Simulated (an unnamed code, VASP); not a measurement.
# SnGe in two plane-wave programs

Wanted: the spread between two codes on one cell, functional and k mesh. The cell is generated by rule, not measured, and may not be a known phase. Of the first pair: The two relaxations start from unlike cells of this crystal (the structure described is the unnamed code's start), so only their ends are compared.

Program: the unnamed code. Level of theory: plane waves, with VASP 6.6.1 beside it; PBEsol. Results are calculated unless marked as measured.

## (1) The structure

Symmetry: Fm-3m, No. 225, cubic system. Conventional cell: a = 5.380 Å, b = 5.380 Å, c = 5.380 Å, α = 90.00°, β = 90.00°, γ = 90.00°. Nearest to Sn lie 6 Ge at 2.69 Å. Nearest to Ge lie 6 Sn at 2.69 Å. Farther neighbours are not listed.

## (2) VASP: relaxation of cell and atoms, PBEsol, pair 1

The relaxed volume is the usual yardstick between codes: in a stiff, nearly cubic crystal its relative difference is about their pressure difference at one cell divided by the bulk modulus.

Lines of VASP's logs that name or quote its potential files are left out.

INCAR reads:

```
SYSTEM = SnGe
PREC = Accurate
ENCUT = 500
EDIFF = 1E-07
NELM = 120
ISMEAR = 0
SIGMA = 0.1
LREAL = .FALSE.
ALGO = Normal
GGA = PS
NBANDS = 20
LORBIT = 11
LWAVE = .FALSE.
LCHARG = .FALSE.
ISIF = 3
IBRION = 2
NSW = 80
EDIFFG = -0.005
LASPH = .TRUE.
GGA_COMPAT = .FALSE.
NELMIN = 4
KPAR = 2
```

POSCAR reads:

```
SnGe
1.0
    0.0000000000      2.8569898000      2.8569898000
    2.8569898000      0.0000000000      2.8569898000
    2.8569898000      2.8569898000      0.0000000000
Sn Ge
1 1
Direct
    0.0000000000      0.0000000000      0.0000000000
    0.5000000000      0.5000000000      0.5000000000
```

KPOINTS reads:

```
Automatic mesh
0
Gamma
6 6 6
0 0 0
```

PAW data sets: Sn_d and Ge_d (PBE family, release 64).

Command:

```bash
> mpirun -np 2 vasp_std
```

Numbers of over 12 decimals in the logs are rounded to 6 here.

Log:

```text
[banner, memory and clock lines left out]
running    2 mpi-ranks, on    1 nodes
 distrk:  each k-point on    1 cores,    2 groups
 distr:  one band on    1 cores,    1 groups

 POSCAR found type information on POSCAR SnGe
 POSCAR found :  2 types and       2 ions
|                                                                             |
|               ----> ADVICE to this user running VASP <----                  |
|                                                                             |
|     You enforced a specific xc type in the INCAR file but a different       |
|     [... a line on the potential file left out ...]
|     I HOPE YOU KNOW WHAT YOU ARE DOING!                                     |
|                                                                             |

 LDA part: xc-table for (Slater+PW92), standard interpolation
 POSCAR, INCAR and KPOINTS ok, starting setup
 FFT: planning ... GRIDC
 FFT: planning ... GRID_SOFT
 FFT: planning ... GRID
 WAVECAR not read
 entering main loop
       N       E                     dE             d eps       ncg     rms          rms(c)
DAV:   1     0.200527707795E+03    0.20053E+03   -0.14566E+04   668   0.301E+03
DAV:   2     0.178849835892E+02   -0.18264E+03   -0.17863E+03   644   0.572E+02
DAV:   3    -0.807679429190E+01   -0.25962E+02   -0.25792E+02   740   0.151E+02
DAV:   4    -0.893923500303E+01   -0.86244E+00   -0.86169E+00   732   0.305E+01
DAV:   5    -0.896375194941E+01   -0.24517E-01   -0.24516E-01   848   0.510E+00    0.239E+00
DAV:   6    -0.892219861463E+01    0.41553E-01   -0.59244E-02   796   0.348E+00    0.129E+00
DAV:   7    -0.891207636333E+01    0.10122E-01   -0.26438E-02   824   0.217E+00    0.232E-01
DAV:   8    -0.891137258810E+01    0.70378E-03   -0.23613E-03   736   0.653E-01    0.417E-02
DAV:   9    -0.891138645953E+01   -0.13871E-04   -0.12625E-04   760   0.145E-01    0.249E-02
DAV:  10    -0.891138666206E+01   -0.20253E-06   -0.87053E-06   980   0.352E-02    0.659E-03
DAV:  11    -0.891138635263E+01    0.30943E-06   -0.10152E-06   856   0.186E-02    0.164E-03
DAV:  12    -0.891138620066E+01    0.15197E-06   -0.12832E-07   412   0.531E-03    0.689E-04
DAV:  13    -0.891138621581E+01   -0.15152E-07   -0.34239E-08   392   0.251E-03
   1 F= -.89113862E+01 E0= -.89064216E+01  d E =-.891139E+01
 curvature:   0.00 expect dE= 0.000E+00 dE for cont linesearch  0.000E+00
 trial: gam= 0.00000 g(F)=  0.117E-63 g(S)=  0.562E-04 ort = 0.000E+00 (trialstep = 0.100E+01)
 search vector abs. value=  0.562E-04
 bond charge predicted
       N       E                     dE             d eps       ncg     rms          rms(c)
DAV:   1    -0.891263807458E+01   -0.12519E-02   -0.21149E-02   732   0.255E+00    0.197E-01
DAV:   2    -0.891168819788E+01    0.94988E-03   -0.13802E-03   828   0.664E-01    0.947E-02
DAV:   3    -0.891142814293E+01    0.26005E-03   -0.57248E-04   812   0.386E-01    0.188E-02
DAV:   4    -0.891140869656E+01    0.19446E-04   -0.35796E-05   824   0.943E-02    0.604E-03
DAV:   5    -0.891140765155E+01    0.10450E-05   -0.14298E-06   832   0.152E-02    0.277E-03
DAV:   6    -0.891140762147E+01    0.30089E-07   -0.66806E-08   424   0.353E-03
   2 F= -.89114076E+01 E0= -.89064520E+01  d E =-.214057E-04
 trial-energy change:   -0.000021  1 .order   -0.000008   -0.000056    0.000041
 step:   0.7416(harm=  0.5784)  dis= 0.00000  next Energy=    -8.911413 (dE=-0.265E-04)
 bond charge predicted
       N       E                     dE             d eps       ncg     rms          rms(c)
DAV:   1    -0.891149158740E+01   -0.83936E-04   -0.13987E-03   732   0.654E-01    0.509E-02
DAV:   2    -0.891142698419E+01    0.64603E-04   -0.92705E-05   812   0.173E-01    0.245E-02
DAV:   3    -0.891141002260E+01    0.16962E-04   -0.38058E-05   816   0.996E-02    0.485E-03
DAV:   4    -0.891140968507E+01    0.33753E-06   -0.23630E-06   824   0.242E-02    0.154E-03
DAV:   5    -0.891140977238E+01   -0.87304E-07   -0.74886E-08   424   0.387E-03
   3 F= -.89114098E+01 E0= -.89064515E+01  d E =-.235566E-04
 curvature:  -0.25 expect dE=-0.412E-06 dE for cont linesearch -0.412E-06
 trial: gam=-0.14289 g(F)=  0.206E-59 g(S)=  0.168E-05 ort = 0.970E-05 (trialstep = 0.948E+00)
 search vector abs. value=  0.501E-07
 reached required accuracy - stopping structural energy minimisation
```

OUTCAR, selected parts (step 2):

```text
ion  position               nearest neighbor table
   1  0.000  0.000  0.000-   2 2.86   2 2.86   2 2.86   2 2.86   2 2.86   2 2.86
   2  0.500  0.500  0.500-   1 2.86   1 2.86   1 2.86   1 2.86   1 2.86   1 2.86

  LATTYP: Found a face centered cubic cell.
 ALAT       =     5.7139796000

 Subroutine GETGRP returns: Found 48 space group operations
 (whereof 48 operations were pure point group operations)

The static configuration has the point symmetry O_h .

 Found     16 irreducible k-points:

   k-points           NKPTS =     16   k-points in BZ     NKDIM =     16   number of bands    NBANDS=     20

   dimension x,y,z NGX =    30 NGY =   30 NGZ =   30
   dimension x,y,z NGXF=    60 NGYF=   60 NGZF=   60

   ENCUT  =  500.0 eV  36.75 Ry    6.06 a.u.   7.37  7.37  7.37*2*pi/ulx,y,z

   NELECT =      28.0000    total number of electrons

 k-points in reciprocal lattice and weights: Automatic mesh
   0.00000000  0.00000000  0.00000000       0.005
   0.16666667  0.00000000  0.00000000       0.037
   0.33333333  0.00000000  0.00000000       0.037
   0.50000000  0.00000000  0.00000000       0.019
   0.16666667  0.16666667  0.00000000       0.028
   0.33333333  0.16666667  0.00000000       0.111
   0.50000000  0.16666667  0.00000000       0.111
  -0.33333333  0.16666667  0.00000000       0.111
  -0.16666667  0.16666667  0.00000000       0.056
[...]
-0.33333333  0.33333333  0.16666667       0.111
  -0.33333333  0.50000000  0.16666667       0.056

 average (electrostatic) potential at core
       1 -99.6545       2 -71.8859

 E-fermi :   7.1053

 k-point     1 :       0.0000    0.0000    0.0000
  band No.  band energies     occupation
    ...
     11      -4.9894      2.00000
     12       6.4182      2.00000
     13       7.1472      0.55319
     14       7.1472      0.55319
     15       7.1472      0.55319
     16      13.1580      0.00000
     17      13.1580      0.00000
     18      13.1580      0.00000
     19      13.3801      0.00000
     20      13.3801      0.00000

 k-point     2 :       0.1667    0.0000    0.0000
  band No.  band energies     occupation
    ...
      8     -14.2322      2.00000
      9     -14.2279      2.00000
     10     -14.2279      2.00000
     11      -4.6156      2.00000
     12       3.8428      2.00000
     13       7.1767      0.31267
     14       7.1767      0.31266
     15       8.7097      0.00000
     16      11.5972      0.00000
     17      11.5972      0.00000
    ...

 k-point     3 :       0.3333    0.0000    0.0000
  band No.  band energies     occupation
    ...
      8     -14.2322      2.00000
      9     -14.2182      2.00000
     10     -14.2182      2.00000
     11      -3.5072      2.00000
     12       0.9288      2.00000
     13       7.4269      0.00001
     14       7.4269      0.00001
     15       9.0152      0.00000
     16       9.6936      0.00000
     17       9.6936      0.00000
    ...

  Total        0.0048128      0.0048128      0.0048128     -0.0000000     -0.0000000      0.0000000
  in kB        0.1650833      0.1650833      0.1650833     -0.0000000     -0.0000000      0.0000000
  external PRESSURE =       0.1650833 kB  Pullay stress =       0.0000000 kB

  energy-cutoff  :      500.00
  volume of cell :       46.71
      direct lattice vectors                 reciprocal lattice vectors
    -0.000000000  2.858413926  2.858413926    -0.174922182  0.174922182  0.174922182
     2.858413926 -0.000000000  2.858413926     0.174922182 -0.174922182  0.174922182
     2.858413926  2.858413926  0.000000000     0.174922182  0.174922182 -0.174922182

 POSITION                                       TOTAL-FORCE (eV/Angst)
 -----------------------------------------------------------------------------------
      0.00000      0.00000      0.00000        -0.000000      0.000000      0.000000
      2.85841      2.85841      2.85841         0.000000     -0.000000     -0.000000
 -----------------------------------------------------------------------------------
    total drift:                                0.000000      0.000000      0.000000

  FREE ENERGIE OF THE ION-ELECTRON SYSTEM (eV)
  ---------------------------------------------------
  free  energy   TOTEN  =        -8.9114097724 eV

  energy  without entropy=       -8.9014931386  energy(sigma->0) =       -8.90645146

 reached required accuracy - stopping structural energy minimisation

 total charge
# of ion       s       p       d       tot
------------------------------------------
    1        1.221   1.034   9.995  12.250
    2        1.215   1.035  10.007  12.257
--------------------------------------------------
tot          2.437   2.069  20.002  24.508

[... 3 further parts left out ...]
```

CONTCAR:

```
SnGe
   1.00000000000000
    -0.0000000000000000    2.8584139263674051    2.8584139263674051
     2.8584139263674051   -0.0000000000000000    2.8584139263674051
     2.8584139263674051    2.8584139263674051    0.0000000000000000
  Sn              Ge
     1     1
Direct
     0.0000000000000000    0.0000000000000000    0.0000000000000000
     0.5000000000000000    0.5000000000000000    0.5000000000000000
```

The k-mesh is coarse for a metal.

## (3) the unnamed code: relaxation of cell and atoms, PBEsol, pair 1

The unnamed code runs on its default PAW (the set named soft_2) files.

Its own start cell and the same functional, mesh and smearing now go to the unnamed code, which takes its cutoff from its data sets.

input.yaml reads:

```yaml
crystal:
  lattice:
    - [0.0, 2.69, 2.69]
    - [2.69, 0.0, 2.69]
    - [2.69, 2.69, 0.0]
  atoms:
    - { symbol: Sn, position: [0.0, 0.0, 0.0] }
    - { symbol: Ge, position: [0.5, 0.5, 0.5] }
kpoints:
  mp_grid: { grid: [6, 6, 6] }
hamiltonian:
  xc: pbesol
scf:
  occupations: { method: gaussian, width: 0.1 }
output:
  forces: true
  stress: true
  eigenvalues: true
relax:
  adjacent_minimum: "off"
  f_tol: 0.05
  max_steps: 80
  cell: { stress_tol: 0.5 }
```

Command:

```bash
> dft run input.yaml --threads 4 --pin off --max-ram 7168MiB --backend cpu --events-out ev --progress --plain --runs-dir out
```

Log:

```text
The last accepted step is kept in <dir> (removed where the run ends without a failure and the disk answers)
Engine: dft, aarch64-unknown-linux-gnu
Pseudopotentials: kind: paw
Pseudopotential: Sn, paw, valence charge 14, recommended cutoff 420 eV (normal), Sn.paw
Pseudopotential: Ge, paw, valence charge 14, recommended cutoff 420 eV (normal), Ge.paw
Functional definition: PBEsol
  exchange = pbesol_x
  correlation = pbesol_c
Crystal: 2 atoms, lattice volume = 38.930 Å³
Basis set: ecut = 420 eV, 749 PW (Γ), exchange–correlation on 54×54×54 points (8 copies of the dense FFT grid, shifted against one another)
Bands: 18, of which v1, the nominal top of the filled ones, is band 14 counted from 1 (13 counted from 0)
Symmetry: 48 space group operations
Space group: Fm-3m (ITA 225), of the structure as read, at distance tolerance 3.4e-5 Å
k-points: 16 of 216
Non-local potential: Sn, projectors of the file, l = 0: 2, l = 1: 2, l = 2: 2, l = 3: 2
Non-local potential: Ge, projectors of the file, l = 0: 2, l = 1: 2, l = 2: 3, l = 3: 1
PAW form: soft (Blöchl's): semilocal exchange-correlation on the pseudo side does not see the compensation charge
PAW frozen core: Sn, regenerated for the run's functional, and the local potential with it (the file was generated under x = pbe(κ = 0.804, μ = 0.219515), c = pbe(β = 0.066725))
PAW frozen core: Ge, regenerated for the run's functional, and the local potential with it (the file was generated under x = pbe(κ = 0.804, μ = 0.219515), c = pbe(β = 0.066725))
PAW one-centre angular grid: Sn, 590 points (default); XC on 64 Gauss nodes
PAW one-centre angular grid: Ge, 590 points (default); XC on 64 Gauss nodes
Initial density: superposition of atomic densities (neutral atoms: chi_scale 0, normalization atom), corrected by the library's trained network
Initial wavefunctions: pseudopotential atomic-orbital guess
Functional: x = pbesol(κ = 0.804, μ = 0.123457), c = pbesol(β = 0.046)
SCF iter   1: F=—  HF=-10202.635453 eV  |F-HF|=—  |Δ(HF+E_count)|=         —  Δρ=3.98e-3  dr2=4.98e-3  ethr=1.77e-3  ⟨swp⟩=5.4  Hψ=1348  notcnv=0
preconditioner: auto → Kerker (q_TF=auto, 2.582 Å⁻¹)  [metal: Δε(μ)=0.099 eV  Ē_g=22.669 eV  σ=0.100 eV  W_gap=0.47  n_scr=14 (ndim 8)  ℏωp=31.5 eV  f_vac=0.000  D(μ)=2.59/eV (n_scr^D=26)]
SCF iter   2: F=—  HF=-10202.633251 eV  |F-HF|=—  |Δ(HF+E_count)|=   2.20e-3  Δρ=2.37e-3  dr2=1.84e-3  ethr=1.78e-5  ⟨swp⟩=2.2  Hψ=621  notcnv=0
SCF iter   3: F=—  HF=-10202.632889 eV  |F-HF|=—  |Δ(HF+E_count)|=   3.62e-4  Δρ=6.81e-4  dr2=2.31e-4  ethr=6.59e-6  ⟨swp⟩=2.7  Hψ=536  notcnv=0
SCF iter   4: F=—  HF=-10202.632799 eV  |F-HF|=—  |Δ(HF+E_count)|=   8.99e-5  Δρ=2.97e-4  dr2=3.03e-5  ethr=8.24e-7  ⟨swp⟩=2.0  Hψ=507  notcnv=0
SCF iter   5: F=—  HF=-10202.632801 eV  |F-HF|=—  |Δ(HF+E_count)|=   2.02e-6  Δρ=1.11e-4  dr2=4.83e-6  ethr=1.08e-7  ⟨swp⟩=2.0  Hψ=501  notcnv=0
SCF iter   6: F=—  HF=-10202.632800 eV  |F-HF|=—  |Δ(HF+E_count)|=   1.31e-6  Δρ=7.17e-5  dr2=1.02e-6  ethr=1.72e-8  ⟨swp⟩=2.0  Hψ=510  notcnv=0
SCF iter   7: F=-10202.632799 eV  HF=-10202.632799 eV  |F-HF|=5.54e-8  |Δ(HF+E_count)|=   6.60e-7  Δρ=1.56e-5  dr2=6.64e-8  ethr=3.57e-10  ⟨swp⟩=4.8  Hψ=1302  notcnv=0
SCF 1 converged in 7 iterations: F = -10202.632799 eV  dr2 = 6.64e-8
  greatest PAW one-centre occupation: 0.998 electrons in one spin orbital (limit 2), on the Ge atom at site 1 (counted from 0), in its partial waves of l = 2
relax step   1: F+E_penalty+E_count = -10202.63279882 eV  Δ(F+E_penalty+E_count) = +0.000e0 eV  max|allowed force component| = 2.671e-29 eV/Å  Δτ_max = 0.0000 Å  P = +17.858 GPa  Ω = 38.930 Å³  (7 SCF iters, dr2 threshold 1.00e-7 eV, accepted)
[...]
relax step   2: F+E_penalty+E_count = -10202.97822095 eV  Δ(F+E_penalty+E_count) = -3.454e-1 eV  max|allowed force component| = 1.111e-29 eV/Å  Δτ_max = 0.0000 Å  P = +2.835 GPa  Ω = 44.906 Å³  energy of the carried Pulay correction = -2.029e-3 eV  (6 SCF iters, dr2 threshold 2.00e-7 eV, accepted)
[...]
relax step   3: F+E_penalty+E_count = -10202.99224204 eV  Δ(F+E_penalty+E_count) = -1.402e-2 eV  max|allowed force component| = 7.810e-29 eV/Å  Δτ_max = 0.0000 Å  P = +0.678 GPa  Ω = 46.244 Å³  energy of the carried Pulay correction = -2.444e-3 eV  (5 SCF iters, dr2 threshold 2.00e-7 eV, accepted)
[...]
relax step   4: F+E_penalty+E_count = -10202.99308174 eV  Δ(F+E_penalty+E_count) = -8.397e-4 eV  max|allowed force component| = 1.722e-29 eV/Å  Δτ_max = 0.0000 Å  P = +0.040 GPa  Ω = 46.680 Å³  energy of the carried Pulay correction = -2.577e-3 eV  (4 SCF iters, dr2 threshold 2.00e-7 eV, accepted)
[...]
relax step   5: F+E_penalty+E_count = -10202.99601010 eV  Δ(F+E_penalty+E_count) = -2.928e-3 eV  max|allowed force component| = 2.998e-29 eV/Å  Δτ_max = 0.0000 Å  P = +0.104 GPa  Ω = 46.680 Å³  stress off target by 1.04e-1 GPa  SCF on the basis re-selected at this cell (its energy is not comparable with the rows above)  (5 SCF iters)
basis re-selected at this cell: Δ(F+E_penalty+E_count) = -2.928e-3 eV, ΔP = +0.063 GPa vs the last step (what re-selecting the basis moved, of the pressure what is left beyond the Pulay correction that the steps carried, after the strain that the cell walked since its last selection, with what the two solves' SCF thresholds leave and, on support functions, any second-order correction that the steps lacked; it is no measure of the basis error at this ecutwfc). The dense FFT grid was sized anew with the basis: this SCF ran on 30×30×30 points, the steps before it on 27×27×27, so part of this shift can come from that change (see relax.cell in the input reference). [rest of the remark cut]
SCF converged after 5 iterations
Free energy (F): -10202.996010 eV
Harris-Foulkes:  -10202.996010 eV  (|F-HF|=8.41e-9)
Internal energy: -10202.986105 eV  (E = F + TS)
E sigma→0 (E₀):  -10202.991057 eV
Entropy (-TS):   -0.009905 eV (-4.953 meV/atom)
Fermi energy:    10.461340 eV
--- Per-component energies (eV) ---
  E_band       = -207.229544
  E_kinetic    = 298.255274
  E_local      = -3115.474544  (includes V_loc(G=0)·N_el)
  E_nonlocal   = 387.331051
  E_hartree    = 1524.138278
  E_xc         = -454.491353
  E_vxc        = -161.945626  (∫ρ·V_xc dr)
  E_paw        = -6041.886123  (= ΣΔE_a)
  E_vpaw       = -663.672447  (= ΣTr[D̂ρ^β])
  E_aug_tail   = 0.000299  (compensation charges beyond the density's cutoff)
  E_ewald      = -2802.061764
  E_core_change = 1.202776  (= ΣΔE_core)
  E_smearing   = -0.009905  (= −TS)
  E_closure    = -0.000000  (closes the sum)
  Σ components = -10202.996010   (vs F -10202.996010, Δ=0.00e0)
--- Forces (eV/Å), atoms counted from 1 ---
  atom   1  Sn    -0.00000000     0.00000000     0.00000000
  atom   2  Ge     0.00000000     0.00000000    -0.00000000
  max |Σ_I F_I| component: 5.78e-29 eV/Å
--- Stress (GPa, compression-positive) ---
        0.103830      -0.000000      -0.000000
       -0.000000       0.103830      -0.000000
       -0.000000      -0.000000       0.103830
  P = ⅓ Tr σ = 0.1038 GPa (1.038 kbar)
--- Band table (eV; the first three rows and the last of 16) ---
  k-point 0: bands = [... 10 lower, -1.6369, 9.7788, 10.5042, 10.5042, 10.5042, 16.5173, 16.5173, 16.5173]
  k-point 1: bands = [... 10 lower, -1.2629, 7.2000, 10.5333, 10.5333, 12.0680, 14.9522, 14.9522, 15.3602]
  k-point 2: bands = [... 10 lower, -0.1540, 4.2842, 10.7827, 10.7827, 12.3715, 13.0483, 13.0483, 14.1198]
  k-point 15: bands = [... 10 lower, 2.1834, 4.0527, 5.5733, 6.8703, 10.7474, 15.1718, 15.3742, 19.0329]
--- Relaxed structure (4 steps of the walk, 4 accepted, 1 SCFs on fresh bases) ---
  F+E_penalty+E_count = -10202.99601010 eV   max|allowed force component| = 2.998e-29 eV/Å   (the final SCF, on the basis selected at the relaxed cell)
  cell:  # Å, volume = 46.6805 Å³
    - [0, 2.857821, 2.857821]
    - [2.857821, 0, 2.857821]
    - [2.857821, 2.857821, 0]
  atoms:
    - { symbol: Sn, position: [0, 0, 0] }
    - { symbol: Ge, position: [0.500000, 0.5, 0.5] }
```

Wall time 3.9 s (4 threads of Arm Neoverse N1, shared host); peak memory 0.34 GiB.

## (4) Differences

Known differences besides the potentials themselves: the cutoff is 420 eV in the unnamed code and 500 eV in VASP; the unnamed code makes its cores anew for this functional, VASP keeps those of its PBE data sets; the unnamed code adds a Pulay correction to the stress that steers its cell, VASP none. Total energies have different zeros and are not compared.

Compared:

| quantity | unnamed code | VASP | difference |
| --- | --- | --- | --- |
| volume (Å³) | 46.68 | 46.71 | -0.06 % |
| edge a after relaxation, in the typed setting (Å) | 4.042 | 4.042 | -0.02 % |

(Continued in part 2 of 2.)

[Lines on the potential files, build, host, timing and source positions are cut from VASP's logs without a mark.]

[Logs are printed without paths, hosts, clocks, repeated set-up lines and the standing remarks that a program may print on its own settings, such as how far it seeks lower states.]

[Hosts, paths, dates, database ids (printed as entryN), source tags and the programs' standing remarks are cut or masked in the printed files.]

[VASP runs that did not converge can be left out without a line of their own.]
